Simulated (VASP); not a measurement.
Level of theory: PBE GGA, VASP's PBE PAW potentials (set 64) (plane waves; VASP). For the first row: Numerical set-up: 520 eV cut-off, 13×13×13 Γ-centred mesh, first-order Methfessel-Paxton smearing of 0.10 eV, potentials Sn_d.

```
system     energy (eV/atom)
---------  ----------------
Sn (beta)           -3.8069
Sn atom             -0.6638
```

Atoms are spin-polarised in a large box without symmetry, with the spin fixed by Hund's rule, but the two p electrons of Sn are spread evenly over the three p orbitals, which is not the atom's lowest state; spin-orbit coupling is left out and no zero-point energy is added.

The cohesive energy of beta-Sn is the energy of the free atom less that of the crystal per atom: -0.6638 − (-3.8069) = 3.143 eV/atom. Measured: 3.140 eV/atom at 0 K (as given by Kittel, Introduction to Solid State Physics (2005); 0 K, 1 atm; zero-point vibration energy not added). The close match is partly luck: an atom in its lowest state, and spin-orbit coupling, which lowers the open-shell atom more than the solid, would both reduce the calculated value.

The compound is Sn in the beta structure.
